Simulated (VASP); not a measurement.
Method: PBEsol GGA, VASP's PBE PAW potentials (set 64) (plane waves; VASP 6.6.1).

Input for VASP

INCAR:
```
# general
SYSTEM  =K3IO
PREC    =Accurate
ENCUT   =520   # plane-wave cut-off (eV)
LREAL   =F   # projection in real space or not
LASPH   =T

# electronic loop
EDIFF   =1E-8   # SCF stop (eV)
NELM    =100   # most electronic steps
ALGO    =Normal
LMAXMIX =4   # l cut-off of mixed one-centre charges

# smearing
ISMEAR  =0   # Gaussian
SIGMA   =0.01   # width (eV)

# functional
GGA     =PS

# ions
IBRION  =8   # DFPT with symmetry
NSW     =1   # most ionic steps

# output
LWAVE   =F
LCHARG  =F

# other
LEPSILON=T
```

File KPOINTS:
```
K-points
0
gamma
 5 5 5
0 0 0
```

**POSCAR**
```
K3IO
1
    5.2737274204    -0.0000000000     0.0000000000
   -0.0000000000     5.2737274204    -0.0000000000
    0.0000000000    -0.0000000000     5.2737274204
K I O
3 1 1
Direct
  0.5000000000   0.0000000000   0.0000000000
  0.0000000000   0.5000000000   0.0000000000
  0.0000000000   0.0000000000   0.5000000000
  0.5000000000   0.5000000000   0.5000000000
  0.0000000000   0.0000000000   0.0000000000
```

POTCAR, in this order: K_sv I O (PBE.64 set). Program: vasp_std.

The resulting files:

File OSZICAR:
```
...
RMM:  12    -0.107161531516E+01   -0.72001E-05   -0.36577E-05  1879   0.346E-03    0.903E-04
RMM:  13    -0.107159663571E+01    0.18679E-04   -0.12804E-05  1993   0.190E-03    0.445E-04
RMM:  14    -0.107160245665E+01   -0.58209E-05   -0.72794E-06  2012   0.985E-04    0.228E-04
RMM:  15    -0.107160281573E+01   -0.35908E-06   -0.53103E-06  1940   0.530E-04    0.614E-05
RMM:  16    -0.107160266705E+01    0.14868E-06   -0.15937E-06  1532   0.287E-04    0.175E-05
RMM:  17    -0.107160210128E+01    0.56577E-06   -0.15920E-06  1164   0.184E-04    0.292E-05
RMM:  18    -0.107160213756E+01   -0.36282E-07   -0.24942E-07  1068   0.128E-04    0.164E-05
RMM:  19    -0.107160206696E+01    0.70600E-07   -0.42990E-07  1037   0.103E-04    0.128E-05
RMM:  20    -0.107160205284E+01    0.14124E-07   -0.84987E-08   823   0.811E-05    0.100E-05
RMM:  21    -0.107160205360E+01   -0.75783E-09   -0.10879E-07   738   0.734E-05    0.811E-06
 Linear response DOF=           4
 Linear response progress:
  Degree of freedom:   1/  4
       N       E                     dE             d eps       ncg     rms          rms(c)
RMM:   1    -0.310862458143E+00   -0.31086E+00    0.35039E-01  1338   0.364E+00
RMM:   2    -0.311228389288E+00   -0.36593E-03   -0.34865E-02  1508   0.857E-01    0.776E-02
RMM:   3    -0.312591639720E+00   -0.13633E-02   -0.37226E-03  1618   0.261E-01    0.350E-02
RMM:   4    -0.312645471023E+00   -0.53831E-04   -0.42453E-04  1735   0.660E-02    0.196E-02
RMM:   5    -0.312604244888E+00    0.41226E-04   -0.69175E-05  1826   0.291E-02    0.712E-03
RMM:   6    -0.312609145589E+00   -0.49007E-05   -0.11779E-05  1924   0.110E-02    0.294E-03
RMM:   7    -0.312604301688E+00    0.48439E-05   -0.27658E-06  2007   0.453E-03    0.138E-03
RMM:   8    -0.312596735081E+00    0.75666E-05    0.85835E-06  1904   0.230E-03    0.436E-04
RMM:   9    -0.312593517141E+00    0.32179E-05    0.29301E-06  1906   0.133E-03    0.226E-04
RMM:  10    -0.312593080537E+00    0.43660E-06    0.61993E-07  2104   0.738E-04    0.182E-04
RMM:  11    -0.312592150993E+00    0.92954E-06    0.45703E-07  1816   0.496E-04    0.188E-04
RMM:  12    -0.312593208326E+00   -0.10573E-05    0.69689E-07  1779   0.386E-04    0.110E-04
RMM:  13    -0.312593253427E+00   -0.45102E-07    0.69370E-07  2086   0.248E-04    0.167E-04
RMM:  14    -0.312593144903E+00    0.10852E-06    0.51459E-07  1821   0.184E-04    0.166E-04
RMM:  15    -0.312593027247E+00    0.11766E-06    0.19813E-07  1910   0.146E-04    0.158E-04
RMM:  16    -0.312592945653E+00    0.81594E-07    0.20451E-07  1916   0.118E-04    0.159E-04
 Linear response progress:
  Degree of freedom:   2/  4
       N       E                     dE             d eps       ncg     rms          rms(c)
RMM:   1    -0.318900725753E+00   -0.31890E+00    0.22728E-01  2013   0.354E+00
RMM:   2    -0.320620220462E+00   -0.17195E-02   -0.33325E-02  2315   0.850E-01    0.244E-02
RMM:   3    -0.322900450148E+00   -0.22802E-02   -0.43280E-03  2744   0.253E-01    0.310E-02
RMM:   4    -0.323017726802E+00   -0.11728E-03   -0.19894E-04  2777   0.476E-02    0.287E-02
RMM:   5    -0.323153232278E+00   -0.13551E-03   -0.62660E-05  2474   0.331E-02    0.644E-03
RMM:   6    -0.323144551604E+00    0.86807E-05   -0.10088E-05  2816   0.120E-02    0.366E-03
RMM:   7    -0.323147113623E+00   -0.25620E-05   -0.33527E-06  2923   0.583E-03    0.175E-03
RMM:   8    -0.323149635299E+00   -0.25217E-05   -0.29714E-07  3006   0.244E-03    0.846E-04
RMM:   9    -0.323151287015E+00   -0.16517E-05    0.21279E-08  3014   0.119E-03    0.327E-04
RMM:  10    -0.323151700874E+00   -0.41386E-06    0.89203E-07  3051   0.655E-04    0.843E-05
RMM:  11    -0.323151524751E+00    0.17612E-06   -0.54462E-07  3093   0.373E-04    0.533E-05
RMM:  12    -0.323151373569E+00    0.15118E-06    0.27375E-07  3060   0.239E-04    0.402E-05
RMM:  13    -0.323151387533E+00   -0.13964E-07   -0.90378E-09  2919   0.170E-04    0.267E-05
RMM:  14    -0.323151375064E+00    0.12470E-07    0.16283E-07  3093   0.115E-04    0.128E-05
RMM:  15    -0.323151360701E+00    0.14363E-07   -0.34151E-08  3082   0.807E-05    0.152E-05
RMM:  16    -0.323151409328E+00   -0.48627E-07    0.39172E-08  2828   0.616E-05    0.417E-05
RMM:  17    -0.323151383588E+00    0.25741E-07   -0.31862E-09  2752   0.489E-05    0.312E-05
RMM:  18    -0.323151371640E+00    0.11947E-07    0.16263E-08  2863   0.376E-05    0.265E-05
RMM:  19    -0.323151365526E+00    0.61143E-08    0.77090E-10  2488   0.298E-05    0.267E-05
 Linear response progress:
  Degree of freedom:   3/  4
       N       E                     dE             d eps       ncg     rms          rms(c)
RMM:   1    -0.894774431419E-01   -0.89477E-01    0.56834E-02  1688   0.656E-01
RMM:   2    -0.892051631565E-01    0.27228E-03   -0.21296E-03  1548   0.159E-01    0.392E-02
RMM:   3    -0.894761398845E-01   -0.27098E-03   -0.32785E-04  1548   0.528E-02    0.313E-02
RMM:   4    -0.896430313424E-01   -0.16689E-03   -0.61652E-05  1588   0.204E-02    0.137E-02
RMM:   5    -0.898165173668E-01   -0.17349E-03   -0.24597E-05  1518   0.156E-02    0.464E-03
RMM:   6    -0.898370756521E-01   -0.20558E-04   -0.39941E-06  1682   0.758E-03    0.379E-03
RMM:   7    -0.898284497877E-01    0.86259E-05   -0.52382E-06  1903   0.249E-03    0.137E-03
RMM:   8    -0.898248810814E-01    0.35687E-05    0.28650E-05  1788   0.106E-03    0.783E-04
RMM:   9    -0.898225004892E-01    0.23806E-05    0.41398E-07  1857   0.562E-04    0.533E-05
RMM:  10    -0.898229608014E-01   -0.46031E-06    0.40396E-06  2056   0.234E-04    0.849E-05
RMM:  11    -0.898228256502E-01    0.13515E-06    0.29306E-06  1974   0.104E-04    0.328E-05
RMM:  12    -0.898226617346E-01    0.16392E-06    0.11763E-06  2002   0.470E-05    0.125E-05
RMM:  13    -0.898226139070E-01    0.47828E-07    0.31826E-08  1974   0.236E-05    0.365E-06
RMM:  14    -0.898226288836E-01   -0.14977E-07   -0.16019E-07  1944   0.122E-05    0.231E-06
RMM:  15    -0.898226258081E-01    0.30755E-08    0.71616E-08  1624   0.721E-06    0.883E-07
 Linear response progress:
  Degree of freedom:   4/  4
       N       E                     dE             d eps       ncg     rms          rms(c)
RMM:   1    -0.370924430562E+00   -0.37092E+00    0.26007E-01  1545   0.215E+00
RMM:   2    -0.365303428345E+00    0.56210E-02   -0.19982E-02  1366   0.343E-01    0.829E-02
RMM:   3    -0.366773002331E+00   -0.14696E-02   -0.68346E-03  1477   0.142E-01    0.677E-02
RMM:   4    -0.367486015687E+00   -0.71301E-03   -0.84906E-04  1521   0.934E-02    0.313E-02
RMM:   5    -0.367776959288E+00   -0.29094E-03   -0.14705E-04  1636   0.424E-02    0.130E-02
RMM:   6    -0.367788356354E+00   -0.11397E-04   -0.19791E-05  1732   0.201E-02    0.337E-03
RMM:   7    -0.367790970719E+00   -0.26144E-05   -0.41312E-06  1845   0.749E-03    0.177E-03
RMM:   8    -0.367775477992E+00    0.15493E-04   -0.19302E-06  1908   0.346E-03    0.856E-04
RMM:   9    -0.367774819520E+00    0.65847E-06   -0.10435E-06  1922   0.133E-03    0.672E-04
RMM:  10    -0.367775343473E+00   -0.52395E-06   -0.75879E-07  1763   0.803E-04    0.280E-04
RMM:  11    -0.367776163700E+00   -0.82023E-06    0.59890E-08  1820   0.438E-04    0.113E-04
RMM:  12    -0.367776187592E+00   -0.23892E-07   -0.70077E-08  2034   0.170E-04    0.652E-05
RMM:  13    -0.367776383696E+00   -0.19610E-06   -0.15605E-08  2028   0.686E-05    0.180E-05
RMM:  14    -0.367776306798E+00    0.76898E-07   -0.70368E-09  2009   0.294E-05    0.211E-05
RMM:  15    -0.367776331338E+00   -0.24540E-07    0.72550E-09  1978   0.152E-05    0.410E-06
RMM:  16    -0.367776329409E+00    0.19295E-08   -0.54875E-09  2043   0.750E-06    0.125E-06
 Linear response finished
```

File OUTCAR:
```
------------------------ aborting loop because EDIFF is reached ----------------------------------------

 HEAD OF MICROSCOPIC STATIC DIELECTRIC TENSOR (INDEPENDENT PARTICLE, excluding Hartree and local field effects)
 ------------------------------------------------------
           3.641122    -0.000000     0.000000
           0.000000     3.641122    -0.000000
          -0.000000     0.000000     3.641122
 ------------------------------------------------------

 MACROSCOPIC STATIC DIELECTRIC TENSOR (including local field effects in DFT)
 ------------------------------------------------------
           3.359721    -0.000000     0.000000
           0.000000     3.359721     0.000000
           0.000000     0.000000     3.359721
 ------------------------------------------------------

 PIEZOELECTRIC TENSOR (including local field effects)  for field in x, y, z        (e  Angst)
          XX          YY          ZZ          XY          YZ          ZX
  --------------------------------------------------------------------------------
  x     0.00000     0.00000     0.00000     0.00000     0.00000     0.00000
  y     0.00000     0.00000     0.00000     0.00000     0.00000     0.00000
  z     0.00000     0.00000     0.00000     0.00000     0.00000     0.00000

 PIEZOELECTRIC TENSOR (including local field effects)  for field in x, y, z        (C/m^2)
          XX          YY          ZZ          XY          YZ          ZX
  --------------------------------------------------------------------------------
  x     0.00000     0.00000     0.00000     0.00000     0.00000     0.00000
  y     0.00000     0.00000     0.00000     0.00000     0.00000     0.00000
  z     0.00000     0.00000     0.00000     0.00000     0.00000     0.00000

 BORN EFFECTIVE CHARGES (including local field effects) (in |e|, cummulative output)
 ---------------------------------------------------------------------------------
 ion    1
    1     1.16639    -0.00000     0.00000
    2    -0.00000     1.12842    -0.00000
    3     0.00000     0.00000     1.12842
 ion    2
    1     1.12842     0.00000    -0.00000
    2     0.00000     1.16639    -0.00000
    3    -0.00000     0.00000     1.12842
 ion    3
    1     1.12842     0.00000     0.00000
    2     0.00000     1.12842     0.00000
    3    -0.00000    -0.00000     1.16639
 ion    4
    1    -1.13482     0.00000    -0.00000
    2     0.00000    -1.13482    -0.00000
    3    -0.00000     0.00000    -1.13482
 ion    5
    1    -2.28841     0.00000    -0.00000
    2     0.00000    -2.28841    -0.00000
    3    -0.00000     0.00000    -2.28841

   1 f  =    6.323554 THz    39.732061 2PiTHz  210.931056 cm-1    26.152106 meV
             X         Y         Z           dx          dy          dz
      2.636864  0.000000  0.000000     0.147574    0.020862    0.000000
      0.000000  2.636864  0.000000    -0.005969   -0.515796   -0.000000
      0.000000  0.000000  2.636864    -0.005969    0.020862   -0.000000
      2.636864  2.636864  2.636864     0.007210   -0.025201    0.000000
      0.000000  0.000000  0.000000    -0.231870    0.810422   -0.000000

   2 f  =    6.323554 THz    39.732061 2PiTHz  210.931056 cm-1    26.152106 meV
             X         Y         Z           dx          dy          dz
      2.636864  0.000000  0.000000     0.000000    0.000000    0.021699
      0.000000  2.636864  0.000000    -0.000000   -0.000000    0.021699
      0.000000  0.000000  2.636864    -0.000000    0.000000   -0.536492
      2.636864  2.636864  2.636864     0.000000   -0.000000   -0.026212
      0.000000  0.000000  0.000000    -0.000000    0.000000    0.842940

   3 f  =    6.323554 THz    39.732061 2PiTHz  210.931056 cm-1    26.152106 meV
             X         Y         Z           dx          dy          dz
      2.636864  0.000000  0.000000     0.515796   -0.005969    0.000000
      0.000000  2.636864  0.000000    -0.020862    0.147574   -0.000000
      0.000000  0.000000  2.636864    -0.020862   -0.005969   -0.000000
      2.636864  2.636864  2.636864     0.025201    0.007210    0.000000
      0.000000  0.000000  0.000000    -0.810422   -0.231870    0.000000

   4 f  =    4.034192 THz    25.347573 2PiTHz  134.566144 cm-1    16.684068 meV
             X         Y         Z           dx          dy          dz
      2.636864  0.000000  0.000000     0.598532    0.107251   -0.121297
      0.000000  2.636864  0.000000    -0.418025   -0.153562   -0.121297
      0.000000  0.000000  2.636864    -0.418025    0.107251    0.173674
      2.636864  2.636864  2.636864    -0.011784    0.003023   -0.003419
      0.000000  0.000000  0.000000     0.402093   -0.103163    0.116674

   5 f  =    4.034192 THz    25.347573 2PiTHz  134.566144 cm-1    16.684068 meV
             X         Y         Z           dx          dy          dz
      2.636864  0.000000  0.000000    -0.231410    0.256246   -0.330420
      0.000000  2.636864  0.000000     0.161621   -0.366895   -0.330420
      0.000000  0.000000  2.636864     0.161621    0.256246    0.473098
      2.636864  2.636864  2.636864     0.004556    0.007223   -0.009314
      0.000000  0.000000  0.000000    -0.155461   -0.246480    0.317827

   6 f  =    4.034192 THz    25.347573 2PiTHz  134.566144 cm-1    16.684068 meV
             X         Y         Z           dx          dy          dz
      2.636864  0.000000  0.000000     0.013913   -0.351847   -0.277615
      0.000000  2.636864  0.000000    -0.009717    0.503777   -0.277615
      0.000000  0.000000  2.636864    -0.009717   -0.351847    0.397492
      2.636864  2.636864  2.636864    -0.000274   -0.009918   -0.007826
      0.000000  0.000000  0.000000     0.009347    0.338437    0.267035

   7 f  =    2.238818 THz    14.066910 2PiTHz   74.678937 cm-1     9.259004 meV
             X         Y         Z           dx          dy          dz
      2.636864  0.000000  0.000000    -0.000000   -0.691994   -0.083929
      0.000000  2.636864  0.000000    -0.118744    0.000000    0.083929
      0.000000  0.000000  2.636864     0.118744    0.691994    0.000000
      2.636864  2.636864  2.636864    -0.000000   -0.000000   -0.000000
      0.000000  0.000000  0.000000    -0.000000    0.000000   -0.000000

   8 f  =    2.238818 THz    14.066910 2PiTHz   74.678937 cm-1     9.259004 meV
...
```
(Selected blocks of OUTCAR.)

The dielectric response may not be converged in the k-mesh; for small gaps it tends to come out too large.

The structure comes from a computed database's K3IO entry (Pm-3m); how it stands against other phases isn't given here. It was relaxed first.
